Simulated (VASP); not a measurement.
Computed with PBEsol GGA, VASP's PBE PAW potentials (set 64) (plane waves; VASP 6.6.1).

Input for VASP

File KPOINTS:
```
Automatic mesh
0
Gamma
8 8 8
0 0 0
```

POSCAR:
```
GaSb
1
    0.0000000000     3.0578004258     3.0578004258
    3.0578004258     0.0000000000     3.0578004258
    3.0578004258     3.0578004258     0.0000000000
Ga Sb
1 1
Direct
  0.0000000000   0.0000000000   0.0000000000
  0.7500000000   0.7500000000   0.7500000000
```

INCAR:
```
LWAVE = F
SYSTEM = GaSb
SIGMA = 0.05
NELM = 100
GGA = PS   ! PBEsol
ISMEAR = 0   ! Gaussian
LREAL = F   ! projection in real space or not
LCHARG = F
NSW = 20   ! most ionic steps
LASPH = T   ! aspherical one-centre terms
NELMIN = 4
LMAXMIX = 4   ! l cut-off of mixed one-centre charges
PREC = Normal
EDIFF = 1E-5
IBRION = 2
ISIF = 2
EDIFFG = -0.03   ! ionic stop
ALGO = Fast   ! Davidson, then RMM-DIIS
ENCUT = 400   ! plane-wave cut-off (eV)
```

POTCAR, in this order: Ga_d Sb (PBE.64 set). Program: vasp_std.

Output

OSZICAR:
```
       N       E                     dE             d eps       ncg     rms          rms(c)
DAV:   1     0.672236598004E+02    0.67224E+02   -0.78412E+03   770   0.144E+03
DAV:   2    -0.336107076211E+01   -0.70585E+02   -0.68675E+02   844   0.271E+02
DAV:   3    -0.816957315809E+01   -0.48085E+01   -0.47813E+01   984   0.656E+01
DAV:   4    -0.824520359168E+01   -0.75630E-01   -0.75614E-01   847   0.923E+00
DAV:   5    -0.824714024392E+01   -0.19367E-02   -0.19366E-02   982   0.129E+00    0.315E+00
RMM:   6    -0.817256445989E+01    0.74576E-01   -0.89200E-02   806   0.382E+00    0.187E+00
RMM:   7    -0.814604609968E+01    0.26518E-01   -0.62513E-02   782   0.222E+00    0.309E-01
RMM:   8    -0.814622487869E+01   -0.17878E-03   -0.11713E-02   848   0.110E+00    0.881E-02
RMM:   9    -0.814660922011E+01   -0.38434E-03   -0.22348E-03   846   0.422E-01    0.264E-02
RMM:  10    -0.814663213657E+01   -0.22916E-04   -0.30849E-04   911   0.204E-01    0.225E-02
RMM:  11    -0.814664888652E+01   -0.16750E-04   -0.76109E-05   728   0.968E-02    0.363E-03
RMM:  12    -0.814665026035E+01   -0.13738E-05   -0.15891E-05   512   0.510E-02
   1 F= -.81466503E+01 E0= -.81465625E+01  d E =-.814665E+01
```

### OUTCAR
```
------------------------ aborting loop because EDIFF is reached ----------------------------------------
  FORCE on cell =-STRESS in cart. coord.  units (eV):
  Direction    XX          YY          ZZ          XY          YZ          ZX
  --------------------------------------------------------------------------------------
  Total       -0.0782956     -0.0782956     -0.0782956      0.0000000      0.0000000      0.0000000
  in kB       -2.1937673     -2.1937673     -2.1937673      0.0000000      0.0000000      0.0000000
  external PRESSURE =      -2.1937673 kB  Pullay stress =       0.0000000 kB
  volume of cell :       57.18
      direct lattice vectors                 reciprocal lattice vectors
     0.000000000  3.057800426  3.057800426    -0.163516231  0.163516231  0.163516231
     3.057800426  0.000000000  3.057800426     0.163516231 -0.163516231  0.163516231
     3.057800426  3.057800426  0.000000000     0.163516231  0.163516231 -0.163516231
  FREE ENERGIE OF THE ION-ELECTRON SYSTEM (eV)
  ---------------------------------------------------
  free  energy   TOTEN  =        -8.1466502604 eV

  energy  without entropy=       -8.1464747670  energy(sigma->0) =       -8.14656251

 reached required accuracy - stopping structural energy minimisation
```
(Selected blocks of OUTCAR.)

OUTCAR:
```
 val. band max:        4.7440411072   @ k =   0.0000   0.0000   0.0000

 cond. band min:       5.0924581518   @ k =   0.5000   0.0000   0.0000


 Fermi energy:         4.7673798429

 k-point     1 :       0.0000    0.0000    0.0000
  band No.  band energies     occupation
      1     -10.2550      2.00000
      2     -10.2550      2.00000
      3     -10.2550      2.00000
      4     -10.2045      2.00000
      5     -10.2045      2.00000
      6      -6.7682      2.00000
      7       4.7420      1.52749
      8       4.7440      1.49087
      9       4.7440      1.49082
     10       4.7440      1.49082
     11       7.5002      0.00000
     12       7.5002      0.00000
     13       7.5002      0.00000

 k-point     2 :       0.1250    0.0000    0.0000
  band No.  band energies     occupation
      1     -10.2592      2.00000
      2     -10.2531      2.00000
      3     -10.2531      2.00000
      4     -10.2046      2.00000
      5     -10.2046      2.00000
      6      -6.6075      2.00000
      7       2.7158      2.00000
      8       4.4885      2.00000
      9       4.4885      2.00000
     10       5.7453      0.00000
     11       7.8483      0.00000
     12       7.8483      0.00000
     13       8.1284      0.00000

 k-point     3 :       0.2500    0.0000    0.0000
  band No.  band energies     occupation
      1     -10.2695      2.00000
      2     -10.2490      2.00000
      3     -10.2490      2.00000
      4     -10.2049      2.00000
      5     -10.2049      2.00000
      6      -6.1499      2.00000
      7       0.6921      2.00000
      8       4.0376      2.00000
      9       4.0376      2.00000
     10       5.5045      0.00000
     11       8.3629      0.00000
     12       8.3629      0.00000
     13       9.8857      0.00000

 k-point     4 :       0.3750    0.0000    0.0000
  band No.  band energies     occupation
      1     -10.2795      2.00000
      2     -10.2454      2.00000
      3     -10.2454      2.00000
...
```

Unless said otherwise, spin-orbit coupling is left out, though it shifts the bands of the heavy elements here.

The compound is GaSb in the zinc blende structure. It was relaxed first.

The band edges printed above don't enclose a gap. At Γ the lowest conduction state falls level with the top of the valence band, and the four states that meet there are partly filled. PBEsol thus makes GaSb gapless, while the real crystal is a semiconductor with a direct gap at Γ.
